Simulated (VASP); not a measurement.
# LaBe3 (Pm-3m) in VASP: notebook

The runs below take LaBe3 through single point, with r2SCAN.

All numbers are computed with VASP 6.6.1; they aren't measurements. Logs are shortened: lines on timing, memory, paths and dates and some standing lists are left out, and cuts for length are marked.

## (1) The cell of the first run

The structure is cubic, space group Pm-3m (No. 221). Conventional cell: a = 4.147 Å, b = 4.147 Å, c = 4.147 Å, α = 90.00°, β = 90.00°, γ = 90.00°. La (site symmetry m-3m) has 12 Be at 2.93 Å within 3.9 Å. Within 3.9 Å of Be (site symmetry 4/mmm) lie 4 La at 2.93 Å and 8 Be at 2.93 Å.

## (2) Single point, r2SCAN

POSCAR

```
LaBe3
1.0
    4.1474856603      0.0000000000      0.0000000000
    0.0000000000      4.1474856603      0.0000000000
    0.0000000000      0.0000000000      4.1474856603
La Be
1 3
Direct
    0.0000000000      0.0000000000      0.0000000000
    0.0000000000      0.5000000000      0.5000000000
    0.5000000000      0.0000000000      0.5000000000
    0.5000000000      0.5000000000      0.0000000000
```

INCAR.step1

```
PREC     = Accurate       # precision mode
ENCUT    = 520            # plane-wave cutoff, eV
ISMEAR   = -1             # smearing method
SIGMA    = 0.05           # smearing width, eV
LREAL    = F              # projectors in reciprocal space
LASPH    = T              # aspherical terms in the spheres
NELM     = 100            # most SCF steps
NBANDS   = 16             # bands
GGA      = PE             # functional
ALGO     = Normal         # electronic algorithm
EDIFF    = 1E-4           # SCF threshold, eV
LWAVE    = T              # write WAVECAR
LCHARG   = F              # write CHGCAR
```

INCAR.step2

```
PREC     = Accurate       # precision mode
ENCUT    = 520            # plane-wave cutoff, eV
EDIFF    = 1E-6           # SCF threshold, eV
ISMEAR   = -1             # smearing method
SIGMA    = 0.05           # smearing width, eV
LREAL    = F              # projectors in reciprocal space
LASPH    = T              # aspherical terms in the spheres
NELM     = 100            # most SCF steps
ALGO     = Normal         # electronic algorithm
ISIF     = 2              # what is computed and relaxed
LWAVE    = F              # write WAVECAR
LCHARG   = F              # write CHGCAR
METAGGA  = R2SCAN         # meta-GGA
LMIXTAU  = T            
NBANDS   = 16             # bands
ISTART   = 1
```

KPOINTS

```
Automatic mesh
0
Gamma
  11 11 11
```

Potentials or basis: VASP PAW PBE potentials, release 64 (La, Be).

The run is started by

```bash
$ cat potpaw_PBE.64/La/POTCAR potpaw_PBE.64/Be/POTCAR > POTCAR
$ cp INCAR.step1 INCAR
$ mpirun -np 1 vasp_std > vasp.out
$ cp INCAR.step2 INCAR
$ mpirun -np 1 vasp_std > vasp.out
```

OUTCAR:

```text
PREC = Accurate
   ENCUT = 520
   EDIFF = 1E-6
   ISMEAR = -1
   LREAL = F
   LASPH = T
   NELM = 100
   ISIF = 2
   METAGGA = R2SCAN
   ISTART = 1

 ion  position               nearest neighbor table
   1  0.000  0.000  0.000-   2 2.93   3 2.93   4 2.93   2 2.93   3 2.93   2 2.93   4 2.93   2 2.93
                             3 2.93   4 2.93   3 2.93   4 2.93
   2  0.000  0.500  0.500-   1 2.93   1 2.93   1 2.93   1 2.93
   3  0.500  0.000  0.500-   1 2.93   1 2.93   1 2.93   1 2.93
   4  0.500  0.500  0.000-   1 2.93   1 2.93   1 2.93   1 2.93

  LATTYP: Found a simple cubic cell.
 ALAT       =     4.1474856603

  Lattice vectors:

 A1 = (   4.1474856603,   0.0000000000,   0.0000000000)
 A2 = (   0.0000000000,   4.1474856603,   0.0000000000)
 A3 = (   0.0000000000,   0.0000000000,   4.1474856603)

Analysis of symmetry for initial positions (statically):
=====================================================================
 Subroutine PRICEL returns:
 Original cell was already a primitive cell.

 Routine SETGRP: Setting up the symmetry group for a
 simple cubic supercell.

 Subroutine GETGRP returns: Found 48 space group operations
 (whereof 48 operations were pure point group operations)
 out of a pool of 48 trial point group operations.

The static configuration has the point symmetry O_h .

Analysis of symmetry for dynamics (positions and initial velocities):
=====================================================================
 Subroutine PRICEL returns:
 Original cell was already a primitive cell.

 Routine SETGRP: Setting up the symmetry group for a
 simple cubic supercell.

 Subroutine GETGRP returns: Found 48 space group operations
 (whereof 48 operations were pure point group operations)
 out of a pool of 48 trial point group operations.

The dynamic configuration has the point symmetry O_h .

 Subroutine INISYM returns: Found 48 space group operations
 (whereof 48 operations are pure point group operations),
 and found     1 'primitive' translations

----------------------------------------------------------------------------------------

                                     Primitive cell

  volume of cell :      71.3435

  direct lattice vectors                    reciprocal lattice vectors
     4.147485660  0.000000000  0.000000000     0.241109935  0.000000000  0.000000000
     0.000000000  4.147485660  0.000000000     0.000000000  0.241109935  0.000000000
     0.000000000  0.000000000  4.147485660     0.000000000  0.000000000  0.241109935

  length of vectors
     4.147485660  4.147485660  4.147485660     0.241109935  0.241109935  0.241109935

  position of ions in fractional coordinates (direct lattice)
     0.000000000  0.000000000  0.000000000
     0.000000000  0.500000000  0.500000000
     0.500000000  0.000000000  0.500000000
     0.500000000  0.500000000  0.000000000

  ion indices of the primitive-cell ions
   primitive index   ion index
                 1           1
                 2           2
                 3           3
                 4           4

----------------------------------------------------------------------------------------

 KPOINTS: Automatic mesh

Automatic generation of k-mesh.
 Grid dimensions read from file:
 generate k-points for:   11   11   11

 Generating k-lattice:

  Cartesian coordinates                     Fractional coordinates (reciprocal lattice)
     0.021919085  0.000000000  0.000000000     0.090909091  0.000000000  0.000000000
     0.000000000  0.021919085  0.000000000     0.000000000  0.090909091  0.000000000
     0.000000000  0.000000000  0.021919085     0.000000000  0.000000000  0.090909091

  Length of vectors
     0.021919085  0.021919085  0.021919085

  Shift w.r.t. Gamma in fractional coordinates (k-lattice)
     0.000000000  0.000000000  0.000000000

 Subroutine IBZKPT returns following result:
 ===========================================

 Found     56 irreducible k-points:

 Following reciprocal coordinates:
            Coordinates               Weight
  0.000000  0.000000  0.000000      1.000000
  0.090909  0.000000  0.000000      6.000000
  0.181818  0.000000  0.000000      6.000000
  0.272727  0.000000  0.000000      6.000000
  0.363636  0.000000  0.000000      6.000000
  0.454545  0.000000  0.000000      6.000000
[... 16 lines left out ...]
  0.181818  0.090909  0.090909     24.000000
  0.272727  0.090909  0.090909     24.000000
 [... further k-points ...]
   k-points           NKPTS =     56   k-points in BZ     NKDIM =     56   number of bands    NBANDS=     16
   number of dos      NEDOS =    301   number of ions     NIONS =      4
   total plane-waves  NPLWV =  32768
   dimension x,y,z NGX =    32 NGY =   32 NGZ =   32
   dimension x,y,z NGXF=    64 NGYF=   64 NGZF=   64
   ions per type =               1   3
   NGX,Y,Z   is equivalent  to a cutoff of  12.83, 12.83, 12.83 a.u.
   NGXF,Y,Z  is equivalent  to a cutoff of  25.65, 25.65, 25.65 a.u.
 SYSTEM =  unknown system
   PREC   = accura    normal or accurate (medium, high low for compatibility)
   ISTART =      1    job   : 0-new  1-cont  2-samecut
   ICHARG =      0    charge: 1-file 2-atom 10-const
   ISPIN  =      1    spin polarized calculation?
   LNONCOLLINEAR =      F non collinear calculations
   LSORBIT =      F    spin-orbit coupling
   LASPH  =      T    aspherical Exc in radial PAW
   ENCUT  =  520.0 eV  38.22 Ry    6.18 a.u.   7.71  7.71  7.71*2*pi/ulx,y,z
   NELM   =    100;   NELMIN=  2; NELMDL=  0     # of ELM steps
   EDIFF  = 0.1E-05   stopping-criterion for ELM
   LREAL  =      F    real-space projection
   EDIFFG = 0.1E-04   stopping-criterion for IOM
   NSW    =      0    number of steps for IOM
   IBRION =     -1    ionic relax: 0-MD 1-quasi-New 2-CG
   NFREE  =      0    steps in history (QN), initial steepest desc. (CG)
   ISIF   =      2    stress and relaxation
   ISYM   =      2    0-nonsym 1-usesym 2-fastsym
   POTIM  = 0.5000    time-step for ionic-motion
   TEBEG  =    0.0;   TEEND  =   0.0 temperature during run
   PSTRESS=    0.0 pullay stress
   NELECT =      17.0000    total number of electrons
   NUPDOWN=      -1.0000    fix difference up-down
   EMIN   =  10.00;   EMAX   =-10.00  energy-range for DOS
   EFERMI =   0.00;   METHOD = LEGACY
   ISMEAR =    -1;   SIGMA  =   0.05  broadening in eV -4-tet -1-fermi 0-gaus
   EFERMI_NEDOS =   21; number of points for ismear=-14 and -15
   IALGO  =     38    algorithm
   IMIX   =      4    mixing-type and parameters
     AMIX     =   0.40;   BMIX     =  1.00
     AMIX_MAG =   1.60;   BMIX_MAG =  1.00
  volume/ion in A,a.u.               =      17.84       120.36
  Fermi-wavevector in a.u.,A,eV,Ry     =   1.014938  1.917955 14.015354  1.030099
  Thomas-Fermi vector in A             =   2.148195
   LORBIT       =      0    0 simple, 1 ext, 2 COOP (PROOUT), +10 PAW based schemes
   METAGGA = R2SCAN    functional components
   LHFCALC =     F    Hartree Fock is set to
   AEXX    =    0.0000 exact exchange contribution
   IVDW    =     0    specifies the selected vdW correction
   LEPSILON=     F    determine dielectric tensor
   LRPA    =     F    only Hartree local field effects (RPA)
 non-spin polarized calculation
  energy-cutoff  :      520.00
  volume of cell :       71.34
 maximum number of plane-waves:      1940
 NGX is ok and might be reduce to    32
   NGX = 15   NGY = 15   NGZ = 15

 number of electron      17.0000002 magnetization

 Free energy of the ion-electron system (eV)
  ---------------------------------------------------
  ext. energy  EPLUGINS =         0.00000000
  ---------------------------------------------------
  free energy    TOTEN  =       -39.46786581 eV

  energy without entropy =      -39.43670336  energy(sigma->0) =      -39.45228459

 E-fermi :   5.3481     XC(G=0): -10.2043

 val. band max:        5.3398857246   @ k =   0.1818   0.0909   0.0000
 cond. band min:       5.3611137333   @ k =   0.4545   0.4545   0.3636
 fundamental gap:      0.0212280087
 Fermi energy:         5.3480987420

 k-point     1 :       0.0000    0.0000    0.0000
  band No.  band energies     occupation
      1     -27.1321      2.00000
      2     -10.4579      2.00000
      3     -10.4579      2.00000
      4     -10.4579      2.00000
      5      -1.1540      2.00000
      6       4.1706      2.00000
[... 8 lines left out ...]
     15       9.3971      0.00000
     16       9.3971      0.00000

 k-point     2 :       0.0909    0.0000    0.0000
  band No.  band energies     occupation
      1     -27.1299      2.00000
      2     -10.4991      2.00000
      3     -10.4530      2.00000
      4     -10.4530      2.00000
      5      -1.0536      2.00000
      6       4.0613      2.00000
[... 8 lines left out ...]
     15       9.3751      0.00000
     16       9.3751      0.00000

 k-point     3 :       0.1818    0.0000    0.0000
  band No.  band energies     occupation
      1     -27.1241      2.00000
      2     -10.6071      2.00000
      3     -10.4399      2.00000
      4     -10.4399      2.00000
      5      -0.7675      2.00000
      6       3.6773      2.00000
[... 8 lines left out ...]
     15       9.3621      0.00000
     16       9.3621      0.00000

 k-point     4 :       0.2727    0.0000    0.0000
  band No.  band energies     occupation
      1     -27.1164      2.00000
      2     -10.7431      2.00000
      3     -10.4226      2.00000
      4     -10.4226      2.00000
      5      -0.3303      2.00000
      6       3.0537      2.00000
[... 8 lines left out ...]
     15       9.3602      0.00000
     16       9.3602      0.00000
[... 324 lines left out ...]
 k-point    22 :       0.0909    0.0909    0.0909
  band No.  band energies     occupation
      1     -27.1256      2.00000
      2     -10.4940      2.00000
      3     -10.4867      2.00000
      4     -10.4867      2.00000
      5      -0.8571      2.00000
      6       4.0911      2.00000
[... 8 lines left out ...]
     15       9.3603      0.00000
     16       9.3674      0.00000

 k-point    23 :       0.1818    0.0909    0.0909
  band No.  band energies     occupation
      1     -27.1197      2.00000
      2     -10.5968      2.00000
      3     -10.4778      2.00000
      4     -10.4736      2.00000
      5      -0.5796      2.00000
      6       3.7564      2.00000
[... 8 lines left out ...]
     15       9.3385      0.00000
     16       9.3469      0.00000

 k-point    24 :       0.2727    0.0909    0.0909
  band No.  band energies     occupation
      1     -27.1121      2.00000
      2     -10.7320      2.00000
      3     -10.4601      2.00000
      4     -10.4563      2.00000
      5      -0.1579      2.00000
      6       3.1029      2.00000
[... 8 lines left out ...]
     15       9.3301      0.00000
     16       9.3461      0.00000

 [... further k-points ...]

------------------------ aborting loop because EDIFF is reached ----------------------------------------

  FORCE on cell =-STRESS in cart. coord.  units (eV):
  Direction    XX          YY          ZZ          XY          YZ          ZX
  --------------------------------------------------------------------------------------
  -------------------------------------------------------------------------------------
  Total        0.4502617      0.4502617      0.4502617      0.0000000      0.0000000     -0.0000000
  in kB       10.1116228     10.1116228     10.1116228      0.0000000      0.0000000     -0.0000000
  external PRESSURE =      10.1116228 kB  Pullay stress =       0.0000000 kB

 VOLUME and BASIS-vectors are now :
 -----------------------------------------------------------------------------
  energy-cutoff  :      520.00
  volume of cell :       71.34
      direct lattice vectors                 reciprocal lattice vectors
     4.147485660  0.000000000  0.000000000     0.241109935  0.000000000  0.000000000
     0.000000000  4.147485660  0.000000000     0.000000000  0.241109935  0.000000000
     0.000000000  0.000000000  4.147485660     0.000000000  0.000000000  0.241109935

 POSITION                                       TOTAL-FORCE (eV/Angst)
 -----------------------------------------------------------------------------------
      0.00000      0.00000      0.00000         0.000000      0.000000      0.000000
      0.00000      2.07374      2.07374         0.000000      0.000000      0.000000
      2.07374      0.00000      2.07374         0.000000      0.000000      0.000000
      2.07374      2.07374      0.00000         0.000000      0.000000      0.000000
 -----------------------------------------------------------------------------------
    total drift:                                0.000000      0.000000      0.000000

  FREE ENERGIE OF THE ION-ELECTRON SYSTEM (eV)
  ---------------------------------------------------
  free  energy   TOTEN  =       -39.4678658140 eV

  energy  without entropy=      -39.4367033648  energy(sigma->0) =      -39.45228459
```

Wall time 2.6 min (1 thread of Intel Xeon 6975P-C (Granite Rapids), shared host); peak memory 0.23 GiB.

Results:

```yaml
Free_energy: -39.4679 eV
Pressure: 1.0 GPa
Band_gap_on_the_k_mesh: zero (an odd number of electrons rules out a gap without spin polarisation)
```

Levels at points of the mesh, in eV from the Fermi level:
```csv
k point,band 5,band 6,band 7,band 8,band 9,band 10,band 11,band 12
"(0.00, 0.00, 0.00)",-6.50,-1.18,-1.18,0.62,0.62,0.62,2.86,2.86
```

Caveat: the PAW data sets were made with another functional, which shifts forces and pressure a little; spin-orbit coupling is left out, which moves the levels of the heavy elements.

## (3) Single point, r2SCAN

This run uses another cell than the first one, of 18.20 Å³/atom.

POSCAR

```
LaBe3
1.0
    4.1755100622      0.0000000000      0.0000000000
    0.0000000000      4.1755100622      0.0000000000
    0.0000000000      0.0000000000      4.1755100622
La Be
1 3
Direct
    0.0000000000      0.0000000000      0.0000000000
    0.0000000000      0.5000000000      0.5000000000
    0.5000000000      0.0000000000      0.5000000000
    0.5000000000      0.5000000000      0.0000000000
```

INCAR.step1

```
SYSTEM = LaBe3
PREC     = Accurate       ! precision mode
ENCUT    = 520            ! plane-wave cutoff, eV
ISMEAR   = -1             ! smearing method
SIGMA    = 0.05           ! smearing width, eV
LREAL    = .False.        ! projectors in reciprocal space
LASPH    = .True.         ! aspherical terms in the spheres
NELM     = 60             ! most SCF steps
NBANDS   = 16             ! bands
GGA      = PE             ! functional
ALGO     = Normal         ! electronic algorithm
EDIFF    = 1E-4           ! SCF threshold, eV
LWAVE    = .True.         ! write WAVECAR
LCHARG   = .False.        ! write CHGCAR
```

INCAR.step2

```
SYSTEM = LaBe3
PREC     = Accurate       ! precision mode
ENCUT    = 520            ! plane-wave cutoff, eV
EDIFF    = 1E-6           ! SCF threshold, eV
ISMEAR   = -1             ! smearing method
SIGMA    = 0.05           ! smearing width, eV
LREAL    = .False.        ! projectors in reciprocal space
LASPH    = .True.         ! aspherical terms in the spheres
NELM     = 60             ! most SCF steps
ALGO     = Normal         ! electronic algorithm
ISIF     = 2              ! what is computed and relaxed
LWAVE    = .False.        ! write WAVECAR
LCHARG   = .True.         ! write CHGCAR
METAGGA  = R2SCAN         ! meta-GGA
LMIXTAU  = .True.       
LELF     = .True.         ! ELF
LVHAR    = .True.       
NBANDS   = 16             ! bands
ISTART   = 1
```

KPOINTS

```
Automatic mesh
0
Gamma
  11 11 11
  0 0 0
```

Potentials or basis: VASP PAW PBE potentials, release 64 (La, Be).

The run is started by

```bash
$ cat potpaw_PBE.64/La/POTCAR potpaw_PBE.64/Be/POTCAR > POTCAR
$ cp INCAR.step1 INCAR
$ mpirun -np 1 vasp_std > vasp.out
$ cp INCAR.step2 INCAR
$ mpirun -np 1 vasp_std > vasp.out
```

Wall time 1.8 min (1 thread of Intel Xeon 6975P-C (Granite Rapids), shared host); peak memory 0.23 GiB.

Results (log left out):

```
Free energy            : -39.4724 eV
Pressure               : -0.1 GPa
Band gap on the k mesh : zero (an odd number of electrons rules out a gap without spin polarisation)
```

Levels at points of the mesh, in eV from the Fermi level:
| k point | band 5 | band 6 | band 7 | band 8 | band 9 | band 10 | band 11 | band 12 |
| --- | --- | --- | --- | --- | --- | --- | --- | --- |
| (0.00, 0.00, 0.00) | -6.46 | -1.16 | -1.16 | 0.60 | 0.60 | 0.60 | 2.84 | 2.84 |

Caveat: the PAW data sets were made with another functional, which shifts forces and pressure a little; spin-orbit coupling is left out, which moves the levels of the heavy elements.

## (4) Single point, r2SCAN

This run uses another cell than the first one, of 18.56 Å³/atom.

POSCAR

```
LaBe3
1.0
    4.2031632526      0.0000000000      0.0000000000
    0.0000000000      4.2031632526      0.0000000000
    0.0000000000      0.0000000000      4.2031632526
La Be
1 3
Direct
    0.0000000000      0.0000000000      0.0000000000
    0.0000000000      0.5000000000      0.5000000000
    0.5000000000      0.0000000000      0.5000000000
    0.5000000000      0.5000000000      0.0000000000
```

INCAR.step1

```
  PREC = Accurate
  ENCUT = 520
  ISMEAR = -1
  SIGMA = 0.05
  LREAL = False
  LASPH = True
  NELM = 80
  NBANDS = 16
  GGA = PE
  ALGO = Normal
  EDIFF = 1E-4
  LWAVE = True
  LCHARG = False
```

INCAR.step2

```
  PREC = Accurate
  ENCUT = 520
  EDIFF = 1E-7
  ISMEAR = -1
  SIGMA = 0.05
  LREAL = False
  LASPH = True
  NELM = 80
  ALGO = Normal
  ISIF = 2
  LWAVE = False
  LCHARG = False
  METAGGA = R2SCAN
  LMIXTAU = True
  NBANDS = 16
  ISTART = 1
```

KPOINTS

```
regular mesh
0
Gamma
  11 11 11
```

The run is started by

```bash
$ cat potpaw_PBE.64/La/POTCAR potpaw_PBE.64/Be/POTCAR > POTCAR
$ cp INCAR.step1 INCAR
$ mpirun -np 1 vasp_std > vasp.out
$ cp INCAR.step2 INCAR
$ mpirun -np 1 vasp_std > vasp.out
```

Run time: 2.3 min. Hardware: 1 thread of Intel Xeon 6975P-C (Granite Rapids), shared host; peak memory 0.24 GiB.

Results (log left out):

- Free energy: -39.4681 eV
- Pressure: -1.0 GPa
- Band gap on the k mesh: zero (an odd number of electrons rules out a gap without spin polarisation)

Levels at points of the mesh, in eV from the Fermi level:
| k point | band 6 | band 7 | band 8 | band 9 | band 10 | band 11 |
| --- | --- | --- | --- | --- | --- | --- |
| (0.00, 0.00, 0.00) | -1.14 | -1.14 | 0.59 | 0.59 | 0.59 | 2.80 |

Caveat: the PAW data sets were made with another functional, which shifts forces and pressure a little; spin-orbit coupling is left out, which moves the levels of the heavy elements.

## (5) The runs side by side

```csv
cell,gap on the mesh (eV),pressure (GPa)
"a = 4.147 Å, 4 atoms",none,1.0
"a = 4.176 Å, 4 atoms",none,-0.1
"a = 4.203 Å, 4 atoms",none,-1.0
```

Alike in all rows: task single point; level r2SCAN; potentials or basis VASP PAW PBE potentials, release 64 (La, Be); no spin polarisation; k mesh 11 × 11 × 11; cutoff (eV) 520; smearing fermi-dirac 0.05 eV.

Caveats: the PAW data sets were made with another functional, which shifts forces and pressure a little; spin-orbit coupling is left out, which moves the levels of the heavy elements.

Absolute energies hang on the potentials; compare differences alone.
